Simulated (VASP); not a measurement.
Level of theory: PBEsol GGA, VASP's PBE PAW potentials (set 64) (plane waves; VASP).

VASP ran on this input.

File POSCAR:
```
Sn
1.0
  0.0000000000   3.0433554794   3.0433554794
  3.0433554794   0.0000000000   3.0433554794
  3.0433554794   3.0433554794   0.0000000000
Sn
2
Direct
  0.0000000000   0.0000000000   0.0000000000
  0.2500000000   0.2500000000   0.2500000000
```

KPOINTS:
```
Automatic mesh
0
Gamma
10 10 10
0 0 0
```

INCAR:
```
SYSTEM = Sn
PREC = Accurate
ENCUT = 480
EDIFF = 1E-7
NELM = 100
ALGO = Normal
LREAL = .FALSE.
LASPH = .TRUE.
ISMEAR = 1
SIGMA = 0.1
GGA = PS
LMAXMIX = 4
LWAVE = .FALSE.
LCHARG = .FALSE.
ISIF = 3
IBRION = 2
NSW = 40
EDIFFG = -0.01
PSTRESS = 150
```

POTCAR, in this order: Sn_d (PBE.64 set). Program: vasp_std.

Output of the run:

### OUTCAR
```
 ion  position               nearest neighbor table
   1  0.000  0.000  0.000-   2 2.64   2 2.64   2 2.64   2 2.64
   2  0.250  0.250  0.250-   1 2.64   1 2.64   1 2.64   1 2.64
  LATTYP: Found a face centered cubic cell.
 ALAT       =     6.0867109588
 Subroutine PRICEL returns:
 Original cell was already a primitive cell.
 Subroutine GETGRP returns: Found 48 space group operations
The static configuration has the point symmetry T_d .
 The point group associated with its full space group is O_h .
The dynamic configuration has the point symmetry T_d .
 Subroutine INISYM returns: Found 48 space group operations
 Subroutine IBZKPT returns following result:
 Found     47 irreducible k-points:

 Following reciprocal coordinates:
            Coordinates               Weight
  0.000000  0.000000  0.000000      1.000000
  0.100000  0.000000  0.000000      8.000000
  0.200000  0.000000  0.000000      8.000000
  0.300000  0.000000  0.000000      8.000000
  0.400000  0.000000  0.000000      8.000000
  0.500000  0.000000  0.000000      4.000000
  0.100000  0.100000  0.000000      6.000000
  0.200000  0.100000  0.000000     24.000000
  0.300000  0.100000  0.000000     24.000000
  0.400000  0.100000  0.000000     24.000000
  0.500000  0.100000  0.000000     24.000000
 -0.400000  0.100000  0.000000     24.000000
 -0.300000  0.100000  0.000000     24.000000
 -0.200000  0.100000  0.000000     24.000000
 -0.100000  0.100000  0.000000     12.000000
  0.200000  0.200000  0.000000      6.000000
  0.300000  0.200000  0.000000     24.000000
  0.400000  0.200000  0.000000     24.000000
  0.500000  0.200000  0.000000     24.000000
 -0.400000  0.200000  0.000000     24.000000
 -0.300000  0.200000  0.000000     24.000000
 -0.200000  0.200000  0.000000     12.000000
  0.300000  0.300000  0.000000      6.000000
...
```

### OSZICAR
```
       N       E                     dE             d eps       ncg     rms          rms(c)
DAV:   1     0.204558037395E+03    0.20456E+03   -0.14582E+04  1692   0.229E+03
DAV:   2     0.105222526588E+02   -0.19404E+03   -0.19185E+03  1694   0.438E+02
DAV:   3    -0.753309533342E+01   -0.18055E+02   -0.17926E+02  1894   0.143E+02
DAV:   4    -0.810083556693E+01   -0.56774E+00   -0.56721E+00  1936   0.278E+01
DAV:   5    -0.812344953314E+01   -0.22614E-01   -0.22613E-01  2270   0.509E+00    0.440E+00
DAV:   6    -0.800450142786E+01    0.11895E+00   -0.58917E-02  2100   0.336E+00    0.250E+00
DAV:   7    -0.794568099984E+01    0.58820E-01   -0.94563E-02  1910   0.340E+00    0.190E-01
DAV:   8    -0.794689084055E+01   -0.12098E-02   -0.82604E-03  1826   0.117E+00    0.753E-02
DAV:   9    -0.794709632727E+01   -0.20549E-03   -0.35092E-04  2162   0.164E-01    0.199E-02
DAV:  10    -0.794709609102E+01    0.23625E-06   -0.17184E-05  2212   0.352E-02    0.738E-03
DAV:  11    -0.794709628106E+01   -0.19005E-06   -0.16314E-06  1452   0.846E-03    0.126E-03
DAV:  12    -0.794709629395E+01   -0.12893E-07   -0.15281E-07  1280   0.651E-03
   1 F= -.26691044E+01 E0= -.26691465E+01  d E =-.266910E+01
```

OUTCAR:
```
------------------------ aborting loop because EDIFF is reached ----------------------------------------
  FORCE on cell =-STRESS in cart. coord.  units (eV):
  Direction    XX          YY          ZZ          XY          YZ          ZX
  --------------------------------------------------------------------------------------
  Total        5.2872650      5.2872650      5.2872650      0.0000000      0.0000000     -0.0000000
  in kB      150.2635394    150.2635394    150.2635394      0.0000000      0.0000000     -0.0000000
  external PRESSURE =       0.2635394 kB  Pullay stress =     150.0000000 kB
  volume of cell :       56.38
      direct lattice vectors                 reciprocal lattice vectors
     0.000000000  3.043355479  3.043355479    -0.164292342  0.164292342  0.164292342
     3.043355479  0.000000000  3.043355479     0.164292342 -0.164292342  0.164292342
     3.043355479  3.043355479  0.000000000     0.164292342  0.164292342 -0.164292342
 POSITION                                       TOTAL-FORCE (eV/Angst)
 -----------------------------------------------------------------------------------
      0.00000      0.00000      0.00000        -0.000000      0.000000     -0.000000
      1.52168      1.52168      1.52168         0.000000     -0.000000      0.000000
 -----------------------------------------------------------------------------------
    total drift:                               -0.000000      0.000000      0.000000
  FREE ENERGIE OF THE ION-ELECTRON SYSTEM (eV)
  ---------------------------------------------------
  free  energy   TOTEN  =        -7.9470962940 eV

  energy  without entropy=       -7.9472227311  energy(sigma->0) =       -7.94713844
  enthalpy is  TOTEN    =        -2.6691043658 eV   P V=        5.2779919281

 reached required accuracy - stopping structural energy minimisation
```
(Selected blocks of OUTCAR.)

The compound is Sn in the diamond structure, grey tin, stable below 13 °C at ambient pressure. It was relaxed first under an external pressure of 15 GPa. At that pressure real tin takes denser metallic structures, so this compressed diamond cell is hypothetical, kept by the symmetry of the start.
